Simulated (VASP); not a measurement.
Write the native input for VASP 6.6.1 that does the following.

| Quantity | Value |
| --- | --- |
| Task | single point |
| Functional | PBE |
| Potentials or basis | VASP PAW PBE potentials, release 64 (Cd, Hg, Br) |
| Cutoff | 520 eV |
| k mesh | 4 × 4 × 4 |
| Occupations | gaussian, width 0.1 eV |
| Spin | no spin polarisation |
| Dipole correction | no |
| Further INCAR settings | ALGO = Fast; EDIFF = 1e-07; NBANDS = 30 |

The structure of CdHgBr3 lies in POSCAR:

```
CdHgBr3
1.0
    4.9950531700      0.0000000000      0.0000000000
    0.0000000000      4.9950531700      0.0000000000
    0.0000000000      0.0000000000      4.9950531700
Cd Hg Br
1 1 3
Direct
    0.5000000000      0.5000000000      0.5000000000
    0.0000000000      0.0000000000      0.0000000000
    0.5000000000      0.0000000000      0.0000000000
    0.0000000000      0.0000000000      0.5000000000
    0.0000000000      0.5000000000      0.0000000000
```

The cell was built by a generator and needn't be a form met in nature.

The cell isn't the ideal one: species swapped into the PrAlO3 type (Pm-3m, No. 221).

These files were run (other wordings do the same):

INCAR

```
ALGO = Fast ; EDIFF = 1E-7
ENCUT = 520 ; GGA = PE
ISIF = 2 ; ISMEAR = 0
LASPH = True ; LCHARG = False
LREAL = False ; LWAVE = False
NBANDS = 30 ; NELM = 100
PREC = Accurate ; SIGMA = 0.1
```

KPOINTS

```
k-points
0
Gamma
  4 4 4
```

Potentials or basis: VASP PAW PBE potentials, release 64 (Cd, Hg, Br).

Launch:

```bash
$ cat potpaw_PBE.64/Cd/POTCAR potpaw_PBE.64/Hg/POTCAR potpaw_PBE.64/Br/POTCAR > POTCAR
$ mpirun -np 1 vasp_std > vasp.out
```

Results of the run:

* Pressure: 16.9 GPa
* Band gap on the k mesh: none (metal or under the smearing width)

Caveat: so large a pressure means that the cell lies far from this level's equilibrium, or that cutoff or potentials fall short; an odd number of electrons without spin polarisation forces a metal; a magnetic or distorted state may lie lower.

It took 55 s on 1 thread of Intel(R) Xeon(R) Platinum 8488C (Sapphire Rapids) (shared host), peak memory 0.25 GiB.
